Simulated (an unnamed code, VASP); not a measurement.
# InH: VASP beside the unnamed code, part 2 of 2

One calculation is typed for both programs; each brings its own data sets. How far apart do they land? The cell is generated by rule, not measured, and may not be a known phase. Of the first pair: The cell is taken from a series of runs on this material, whose earlier steps may have relaxed, scaled, displaced or heated it; both programs get it as it stands.

VASP 6.6.1 and the unnamed code.

So far: Starting point; VASP: relaxation of cell and atoms, PBEsol, pair 1; the unnamed code: relaxation of cell and atoms, PBEsol, pair 1; Side by side.

## 5. The unnamed code: relaxation of cell and atoms, PBEsol, pair 2

Level of this step: the unnamed code beside VASP: Kohn-Sham DFT, plane waves, PBEsol (unnamed code).

The relaxed volume is the usual yardstick between codes: in a stiff, nearly cubic crystal its relative difference is about their pressure difference at one cell divided by the bulk modulus. This pair takes another cell of the material, with 4 atoms against 2 for the pair before.

The cell is taken from a series of runs on this material, whose earlier steps may have relaxed, scaled, displaced or heated it; both programs get it as it stands.

The input, input.yaml:

```yaml
crystal:
  lattice:
    - [3.6106400625, 0.0, 0.0]
    - [0.0, 3.6106400625, 0.0]
    - [0.0, 0.0, 5.2302377457]
  atoms:
    - { symbol: In, position: [0.5, 0.5, 0.5] }
    - { symbol: In, position: [0.0, 0.0, 0.0] }
    - { symbol: H, position: [0.0, 0.5, 0.8565885624] }
    - { symbol: H, position: [0.5, 0.0, 0.1434114376] }
kpoints:
  mp_grid: { grid: [10, 10, 8] }
hamiltonian:
  xc: pbesol
scf:
  occupations: { method: methfessel_paxton, width: 0.15 }
output:
  forces: true
  stress: true
  eigenvalues: true
relax:
  adjacent_minimum: "off"
  f_tol: 0.001
  max_steps: 60
  cell: { stress_tol: 0.01 }
```

The run is started by

```
> dft run input.yaml --threads 4 --pin off --max-ram 7168MiB --backend cpu --events-out ev --progress --plain --runs-dir out
```

Numbers of over 12 decimals in the logs are rounded to 6 here.

The program printed:

```text
[...]
Crystal: 4 atoms, lattice volume = 68.185 Å³
Basis set: ecut = 420 eV, 1321 PW (Γ), exchange–correlation on 50×50×72 points (8 copies of the dense FFT grid, shifted against one another)
Bands: 18, of which v1, the nominal top of the filled ones, is band 14 counted from 1 (13 counted from 0)
Symmetry: 8 space group operations
[...]
k-points: 105 of 800 (time reversal used)
[...]
--- Relaxed structure (2 steps of the walk, 2 accepted, 1 SCFs on fresh bases) ---
[...]
cell:  # Å, volume = 68.2269 Å³
    - [3.610864, 0.0, 0]
    - [0.0, 3.610864, 0.0]
    - [0, 0.0, 5.232790]
  atoms:
    - { symbol: In, position: [0.500000, 0.500000, 0.500000] }
    - { symbol: In, position: [0, 0.0, 0] }
    - { symbol: H, position: [0, 0.500000, 0.856685] }
    - { symbol: H, position: [0.500000, 0.0, 0.143315] }
[key lines of the parts left out:]
SCF converged after 7 iterations
Free energy (F): -11080.635098 eV
Fermi energy:    7.733237 eV
P = ⅓ Tr σ = -0.0034 GPa (-0.034 kbar)
```

Elapsed: 23 s, on 4 threads of Arm Neoverse N1, shared host.

## 6. VASP: relaxation of cell and atoms, PBEsol, pair 2

The same cell, functional, mesh and smearing now go to VASP, with its own data sets.

The input, INCAR:

```
SYSTEM = InH
PREC = Accurate
ENCUT = 500
EDIFF = 1E-07
NELM = 120
ISMEAR = 1
SIGMA = 0.15
LREAL = .FALSE.
ALGO = Normal
GGA = PS
NBANDS = 20
LORBIT = 11
LWAVE = .FALSE.
LCHARG = .FALSE.
ISIF = 3
IBRION = 2
NSW = 80
EDIFFG = -0.005
LASPH = .TRUE.
GGA_COMPAT = .FALSE.
NELMIN = 4
KPAR = 2
```

The input, POSCAR:

```
InH
1.0
    3.6106400000      0.0000000000      0.0000000000
    0.0000000000      3.6106400000      0.0000000000
    0.0000000000      0.0000000000      5.2302380000
In H
2 2
Direct
    0.5000000000      0.5000000000      0.5000000000
    0.0000000000      0.0000000000      0.0000000000
    0.0000000000      0.5000000000      0.8565885529
    0.5000000000      0.0000000000      0.1434114471
```

The input, KPOINTS:

```
Automatic mesh
0
Gamma
10 10 8
0 0 0
```

PAW data sets: In_d and H (PBE family, release 64).

The run is started by

```
> mpirun -np 2 vasp_std
```

The program printed:

```text
[banner, memory and clock lines left out]
running    2 mpi-ranks, on    1 nodes
[...]
[... a notice as in an earlier step ...]

 LDA part: xc-table for (Slater+PW92), standard interpolation
 POSCAR, INCAR and KPOINTS ok, starting setup
[...]
entering main loop
       N       E                     dE             d eps       ncg     rms          rms(c)
DAV:   1     0.217476391017E+03    0.21748E+03   -0.13273E+04  4200   0.172E+03
DAV:   2     0.546328945315E+01   -0.21201E+03   -0.20791E+03  4232   0.380E+02
DAV:   3    -0.110269418936E+02   -0.16490E+02   -0.16332E+02  4916   0.126E+02
DAV:   4    -0.115781495441E+02   -0.55121E+00   -0.55082E+00  4968   0.246E+01
[...]
DAV:  13    -0.110844399749E+02   -0.11182E-06   -0.79217E-07  4732   0.951E-03    0.258E-03
DAV:  14    -0.110844398594E+02    0.11553E-06   -0.45807E-08  2556   0.250E-03    0.917E-04
DAV:  15    -0.110844398292E+02    0.30166E-07   -0.13865E-08  2224   0.128E-03
   1 F= -.11084440E+02 E0= -.11084086E+02  d E =-.110844E+02
[...]
N       E                     dE             d eps       ncg     rms          rms(c)
DAV:   1    -0.110847435285E+02   -0.30367E-03   -0.73890E-03  4808   0.150E+00    0.978E-02
DAV:   2    -0.110844908435E+02    0.25268E-03   -0.56024E-04  4756   0.445E-01    0.364E-02
DAV:   3    -0.110844561865E+02    0.34657E-04   -0.12478E-04  5176   0.200E-01    0.948E-03
DAV:   4    -0.110844562991E+02   -0.11255E-06   -0.58452E-06  4344   0.199E-02    0.697E-03
DAV:   5    -0.110844568550E+02   -0.55591E-06   -0.95535E-07  3940   0.651E-03    0.342E-03
DAV:   6    -0.110844572260E+02   -0.37106E-06   -0.15774E-07  3792   0.482E-03    0.929E-04
DAV:   7    -0.110844573656E+02   -0.13955E-06   -0.29088E-08  2184   0.256E-03    0.264E-04
DAV:   8    -0.110844573881E+02   -0.22550E-07   -0.72492E-09  2144   0.181E-03
   2 F= -.11084457E+02 E0= -.11084103E+02  d E =-.175589E-04
 trial-energy change:   -0.000018  1 .order   -0.000018   -0.000026   -0.000010
 step:   1.6007(harm=  1.6007)  dis= 0.00003  next Energy=   -11.084460 (dE=-0.206E-04)
 reached required accuracy - stopping structural energy minimisation
```

From OUTCAR (step 6):

```text
  Total       -0.0102632     -0.0102632     -0.0096992      0.0000000      0.0000000      0.0000000
  in kB       -0.2413904     -0.2413904     -0.2281265      0.0000000      0.0000000      0.0000000
  external PRESSURE =      -0.2369691 kB  Pullay stress =       0.0000000 kB

 POSITION                                       TOTAL-FORCE (eV/Angst)
 -----------------------------------------------------------------------------------
      1.80470      1.80470      2.61440         0.000000      0.000000      0.000000
      0.00000      0.00000      0.00000        -0.000000     -0.000000      0.000000
      3.60940      1.80470      4.47895         0.000000      0.000000     -0.000880
      1.80470     -0.00000      0.74985         0.000000     -0.000000      0.000880
 -----------------------------------------------------------------------------------
    total drift:                                0.000000      0.000000      0.000000

  FREE ENERGIE OF THE ION-ELECTRON SYSTEM (eV)
  ---------------------------------------------------
  free  energy   TOTEN  =       -11.0844573881 eV

  energy  without entropy=      -11.0833941934  energy(sigma->0) =      -11.08410299

[... 1 part as in an earlier step ...]

[... 3 further parts left out ...]
[key lines of the parts left out:]
E-fermi :   5.5783
```

The run keeps the 8 symmetry operations of its start, so it cannot find a distortion of lower symmetry.

## 7. Differences

The two programs side by side:

| quantity | unnamed code | VASP | difference |
| --- | --- | --- | --- |
| volume (Å³) | 68.23 | 68.12 | +0.16 % |
| edge a after relaxation, in the typed setting (Å) | 3.611 | 3.609 | +0.04 % |
| edge c after relaxation, in the typed setting (Å) | 5.233 | 5.229 | +0.08 % |

## 8. VASP: relaxation of cell and atoms, PBEsol, pair 3

The relaxed volume is the usual yardstick between codes: in a stiff, nearly cubic crystal its relative difference is about their pressure difference at one cell divided by the bulk modulus. Its start cell is another than that of the pair before, and may be another structure of the material.

INCAR is that of step 6.

The input, POSCAR:

```
InH
1.0
    0.0000000000     -2.5531540906     -2.5531540906
    0.0000000000      2.5531540906     -2.5531540906
    5.2253390267      0.0000000000      0.0000000000
In H
2 2
Direct
    0.5000000000      0.5000000000      0.5000000000
    0.0000000000      0.0000000000      0.0000000000
    0.0000000000      0.5000000000      0.8565840895
    0.5000000000      0.0000000000      0.1434159105
```

KPOINTS is that of step 6.

The run is started by

```
> mpirun -np 2 vasp_std
```

The program printed:

```text
[... set-up lines as in an earlier step ...]
 entering main loop
       N       E                     dE             d eps       ncg     rms          rms(c)
DAV:   1     0.217856681938E+03    0.21786E+03   -0.13279E+04  4204   0.171E+03
DAV:   2     0.566719548288E+01   -0.21219E+03   -0.20809E+03  4236   0.381E+02
DAV:   3    -0.110071476838E+02   -0.16674E+02   -0.16485E+02  4924   0.126E+02
DAV:   4    -0.115765092402E+02   -0.56936E+00   -0.56887E+00  4968   0.249E+01
[...]
DAV:  11    -0.110844056776E+02   -0.25195E-05   -0.11533E-04  5280   0.115E-01    0.661E-03
DAV:  12    -0.110844078217E+02   -0.21441E-05   -0.12243E-05  5308   0.332E-02    0.262E-03
DAV:  13    -0.110844078929E+02   -0.71161E-07   -0.68565E-07  4528   0.825E-03
   1 F= -.11084408E+02 E0= -.11084057E+02  d E =-.110844E+02
[...]
N       E                     dE             d eps       ncg     rms          rms(c)
DAV:   1    -0.110845652150E+02   -0.15739E-03   -0.40283E-03  4840   0.110E+00    0.719E-02
DAV:   2    -0.110844288228E+02    0.13639E-03   -0.31335E-04  4772   0.326E-01    0.270E-02
DAV:   3    -0.110844098572E+02    0.18966E-04   -0.67767E-05  5172   0.147E-01    0.710E-03
DAV:   4    -0.110844100844E+02   -0.22721E-06   -0.37849E-06  4408   0.166E-02    0.477E-03
DAV:   5    -0.110844105957E+02   -0.51130E-06   -0.49934E-07  4088   0.571E-03    0.247E-03
DAV:   6    -0.110844108222E+02   -0.22651E-06   -0.88348E-08  2296   0.363E-03    0.572E-04
DAV:   7    -0.110844108853E+02   -0.63141E-07   -0.20020E-08  2156   0.194E-03
   2 F= -.11084411E+02 E0= -.11084060E+02  d E =-.299247E-05
 trial-energy change:   -0.000003  1 .order   -0.000008   -0.000015   -0.000002
 step:   1.1458(harm=  1.1458)  dis= 0.00001  next Energy=   -11.084417 (dE=-0.861E-05)
 reached required accuracy - stopping structural energy minimisation
```

Parts of OUTCAR (step 8):

```text
  Total        0.0042598     -0.0042495     -0.0042495     -0.0000000      0.0000000      0.0000000
  in kB        0.1002542     -0.1000128     -0.1000128     -0.0000000      0.0000000      0.0000000
  external PRESSURE =      -0.0332572 kB  Pullay stress =       0.0000000 kB

 POSITION                                       TOTAL-FORCE (eV/Angst)
 -----------------------------------------------------------------------------------
      2.61233      0.00000     -2.55242         0.000000     -0.000000     -0.000000
      5.22467      0.00000     -0.00000         0.000000      0.000000      0.000000
      4.47536      1.27621     -1.27621        -0.001118     -0.000000      0.000000
      0.74931     -1.27621     -1.27621         0.001118      0.000000      0.000000
 -----------------------------------------------------------------------------------
    total drift:                                0.000000      0.000000     -0.000000

  FREE ENERGIE OF THE ION-ELECTRON SYSTEM (eV)
  ---------------------------------------------------
  free  energy   TOTEN  =       -11.0844108853 eV

  energy  without entropy=      -11.0833572796  energy(sigma->0) =      -11.08405968

[... 2 parts as in an earlier step ...]

[... 2 further parts left out ...]
[key lines of the parts left out:]
E-fermi :   5.5837
```

## 9. The unnamed code: relaxation of cell and atoms, PBEsol, pair 3

Its own start cell and the same functional, mesh and smearing now go to the unnamed code, which takes its cutoff from its data sets.

The two relaxations start from unlike cells of this crystal, so only their ends are compared.

input.yaml, the sections that differ from step 5:

```yaml
crystal:
  lattice:
    - [0.0, -2.5418058941, -2.5418058941]
    - [0.0, 2.5418058941, -2.5418058941]
    - [5.0836117882, 0.0, 0.0]
  atoms:
    - { symbol: In, position: [0.5, 0.5, 0.5] }
    - { symbol: In, position: [0.0, 0.0, 0.0] }
    - { symbol: H, position: [0.0, 0.5, 0.8680263216] }
    - { symbol: H, position: [0.5, 0.0, 0.1319736784] }
relax:
  adjacent_minimum: "off"
  f_tol: 0.002
  max_steps: 120
  cell: { stress_tol: 0.03 }
# kpoints, hamiltonian, scf, output: as in step 5
```

The run is started by

```
> dft run input.yaml --threads 4 --pin off --max-ram 7168MiB --backend cpu --events-out ev --progress --plain --runs-dir out
```

The program printed:

```text
[...]
Crystal: 4 atoms, lattice volume = 65.688 Å³
Basis set: ecut = 420 eV, 1281 PW (Γ), exchange–correlation on 50×50×72 points (8 copies of the dense FFT grid, shifted against one another)
Bands: 18, of which v1, the nominal top of the filled ones, is band 14 counted from 1 (13 counted from 0)
Symmetry: 8 space group operations
[...]
k-points: 105 of 800 (time reversal used)
[...]
--- Relaxed structure (5 steps of the walk, 5 accepted, 1 SCFs on fresh bases) ---
[...]
cell:  # Å, volume = 68.1852 Å³
    - [0, -2.553108, -2.553108]
    - [0, 2.553108, -2.553108]
    - [5.230238, 0, 0]
  atoms:
    - { symbol: In, position: [0.500000, 0.500000, 0.5] }
    - { symbol: In, position: [0, 0, 0] }
    - { symbol: H, position: [0.0, 0.500000, 0.856589] }
    - { symbol: H, position: [0.500000, 0.0, 0.143411] }
[key lines of the parts left out:]
SCF converged after 6 iterations
Free energy (F): -11080.635093 eV
Fermi energy:    7.739761 eV
P = ⅓ Tr σ = 0.0143 GPa (0.143 kbar)
```

Wall time 43 s (4 threads of Arm Neoverse N1, shared host).

## 10. Differences

Compared:

| quantity | unnamed code | VASP | difference |
| --- | --- | --- | --- |
| volume (Å³) | 68.19 | 68.08 | +0.16 % |
| edge a after relaxation, in the typed setting (Å) | 3.611 | 3.610 | +0.02 % |
| edge c after relaxation, in the typed setting (Å) | 5.230 | 5.225 | +0.11 % |

## 11. Outcome

| Property | Result |
| --- | --- |
| difference in volume (relaxation of cell and atoms, PBEsol, pair 1) | 0.12 % |
| difference in volume (relaxation of cell and atoms, PBEsol, pair 2) | 0.16 % |
| difference in volume (relaxation of cell and atoms, PBEsol, pair 3) | 0.16 % |

**Reading.** The difference in volume is 0.16 % (relaxation of cell and atoms, PBEsol, pair 3), within the 1.2 % picked in this series as the mark of a large difference, as far as the stopping tolerances let one tell. 4 further pairs of this series are not shown here. How closely two codes agree says nothing of how well the functional describes the real material.

[Lines on the potential files, build, host, timing and source positions are cut from VASP's logs without a mark.]

[Logs are printed without paths, hosts, clocks, repeated set-up lines and the standing remarks that a program may print on its own settings, such as how far it seeks lower states.]

[Hosts, paths, dates, database ids (printed as entryN), source tags and the programs' standing remarks are cut or masked in the printed files.]

[VASP runs that did not converge can be left out without a line of their own.]
